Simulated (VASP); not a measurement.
VASP ran on this input.

### KPOINTS
```
Automatic mesh
0
Gamma
6 6 4
0 0 0
```

POSCAR:
```
ZrSe2
1
    1.8850000000    -3.2649160000     0.0000000000
    1.8850000000     3.2649160000     0.0000000000
    0.0000000000     0.0000000000     6.1400000000
Zr Se
1 2
Direct
  0.0241730739   0.0394874036   0.0000000000
  0.3333330000   0.6666670000   0.2550000000
  0.6666670000   0.3333330000   0.7450000000
```

### INCAR
```
SYSTEM = ZrSe2
PREC = Accurate
ENCUT = 400
EDIFF = 1E-6
NELM = 100
ALGO = Normal
LREAL = .FALSE.
LASPH = .TRUE.
ISMEAR = 0
SIGMA = 0.05
GGA = PE
LMAXMIX = 4
LWAVE = .FALSE.
LCHARG = .FALSE.
ISIF = 2
IBRION = 2
NSW = 0
EDIFFG = -0.01
```

POTCAR, in this order: Zr_sv Se (PBE.64 set). Program: vasp_std.

Output of the run:

standard output:
```
 POSCAR found type information on POSCAR ZrSe
 POSCAR found :  2 types and       3 ions
 Reading from existing POTCAR
 Reading from existing POTCAR
 LDA part: xc-table for (Slater+PW92), standard interpolation
 POSCAR, INCAR and KPOINTS ok, starting setup
 WAVECAR not read
 entering main loop
       N       E                     dE             d eps       ncg     rms          rms(c)
DAV:   1     0.142407086622E+03    0.14241E+03   -0.10237E+04  2440   0.111E+03
DAV:   2    -0.130138513803E+02   -0.15542E+03   -0.15328E+03  3264   0.280E+02
DAV:   3    -0.209790587158E+02   -0.79652E+01   -0.79543E+01  4352   0.571E+01
DAV:   4    -0.210620174072E+02   -0.82959E-01   -0.82949E-01  3176   0.607E+00
DAV:   5    -0.210637658157E+02   -0.17484E-02   -0.17484E-02  3816   0.626E-01    0.141E+01
DAV:   6    -0.195764523184E+02    0.14873E+01   -0.71982E+00  2960   0.142E+01    0.581E+00
DAV:   7    -0.195162650343E+02    0.60187E-01   -0.47563E-01  2968   0.417E+00    0.267E+00
DAV:   8    -0.195164945823E+02   -0.22955E-03   -0.96040E-02  3496   0.192E+00    0.540E-01
DAV:   9    -0.195176692200E+02   -0.11746E-02   -0.98237E-03  3176   0.773E-01    0.218E-01
DAV:  10    -0.195179192104E+02   -0.24999E-03   -0.91747E-04  3968   0.251E-01    0.770E-02
DAV:  11    -0.195179031445E+02    0.16066E-04   -0.41249E-05  2824   0.460E-02    0.246E-02
DAV:  12    -0.195179164484E+02   -0.13304E-04   -0.33170E-05  3088   0.392E-02    0.779E-03
DAV:  13    -0.195179171470E+02   -0.69860E-06   -0.91173E-07  2560   0.652E-03
   1 F= -.19517917E+02 E0= -.19517917E+02  d E =-.126102E-08
```

### OUTCAR
```
------------------------ aborting loop because EDIFF is reached ----------------------------------------
  FORCE on cell =-STRESS in cart. coord.  units (eV):
  Direction    XX          YY          ZZ          XY          YZ          ZX
  --------------------------------------------------------------------------------------
  Total        1.2851589      1.2033658      1.7854796      0.0429151      0.1693570      0.1713415
  in kB       27.2449296     25.5109438     37.8515570      0.9097859      3.5903111      3.6323812
  external PRESSURE =      30.2024768 kB  Pullay stress =       0.0000000 kB
  volume of cell :       75.58
      direct lattice vectors                 reciprocal lattice vectors
     1.885000000 -3.264916000  0.000000000     0.265251989 -0.153143297  0.000000000
     1.885000000  3.264916000  0.000000000     0.265251989  0.153143297  0.000000000
     0.000000000  0.000000000  6.140000000     0.000000000  0.000000000  0.162866450
  FREE ENERGIE OF THE ION-ELECTRON SYSTEM (eV)
  ---------------------------------------------------
  free  energy   TOTEN  =       -19.5179171470 eV

  energy  without entropy=      -19.5179171457  energy(sigma->0) =      -19.51791715
```
(Selected blocks of OUTCAR.)

Problem. The run ends quietly. Is anything wrong with it?

Solution. The cause: NSW = 0, so the ions never move. The run ends without an error. Against the sound run, the energy per atom (σ→0) rises by 0.009 eV/atom; the pressure rises by 1.36 GPa; the band gap increases by 0.17 eV. To mend it, set NSW = 40.

The mended run (PBE GGA, plane waves, VASP's PBE PAW potentials (set 64)) converges, and its OSZICAR ends with
```
  11 F= -.19543518E+02 E0= -.19543508E+02  d E =-.108391E-04
```

The compound is ZrSe2 in the 1T layered structure. The cell was not relaxed at this level, atoms are displaced from their ideal sites.
